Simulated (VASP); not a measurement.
Elastic constants (GPa) of a crystal from LDA (Ceperley-Alder, Perdew-Zunger), VASP's LDA PAW potentials (set 64) in VASP:

|  | xx | yy | zz | yz | xz | xy |
|---|---|---|---|---|---|---|
| xx | 184.3 | 85.6 | 85.6 | 0.0 | 0.0 | 0.0 |
| yy | 85.6 | 184.3 | 85.6 | 0.0 | 0.0 | 0.0 |
| zz | 85.6 | 85.6 | 184.3 | 0.0 | 0.0 | 0.0 |
| yz | 0.0 | 0.0 | 0.0 | 49.6 | 0.0 | 0.0 |
| xz | 0.0 | 0.0 | 0.0 | 0.0 | 49.6 | 0.0 |
| xy | 0.0 | 0.0 | 0.0 | 0.0 | 0.0 | 49.6 |

Finite-difference elastic constants of metals are sensitive to mesh and smearing; shear constants can be off by tens of GPa.

Q: Work out the Voigt, Reuss and Hill moduli, Young's modulus and Poisson's ratio.

A: All eigenvalues are positive (smallest 49.6 GPa), so the crystal is elastically stable. K_V = (C11+C22+C33+2(C12+C13+C23))/9 = (552.9 + 2×256.8)/9 = 118.5 GPa; G_V = (552.9 − 256.8 + 3×148.8)/15 = 49.5 GPa. From the compliances, K_R = 118.5 GPa and G_R = 49.5 GPa. Hill: K = 118.5 GPa, G = 49.5 GPa, E = 9KG/(3K+G) = 130.4 GPa, ν = (3K−2G)/(2(3K+G)) = 0.317. K/G = 2.39, above Pugh's 1.75; universal anisotropy A^U = 0.00.

Q: With a density of 3.58 g/cm³, what are the mean sound speeds?

A: v_l = √((K+4G/3)/ρ) = 7.18 km/s and v_t = √(G/ρ) = 3.72 km/s. The crystal is TiAl3 (space group Pm-3m), cubic.

The structure comes from a computed database's TiAl3 entry (Pm-3m); how it stands against other phases isn't given here. It was relaxed first. The electron count is odd and the run is not spin-polarised, which forces a metal.
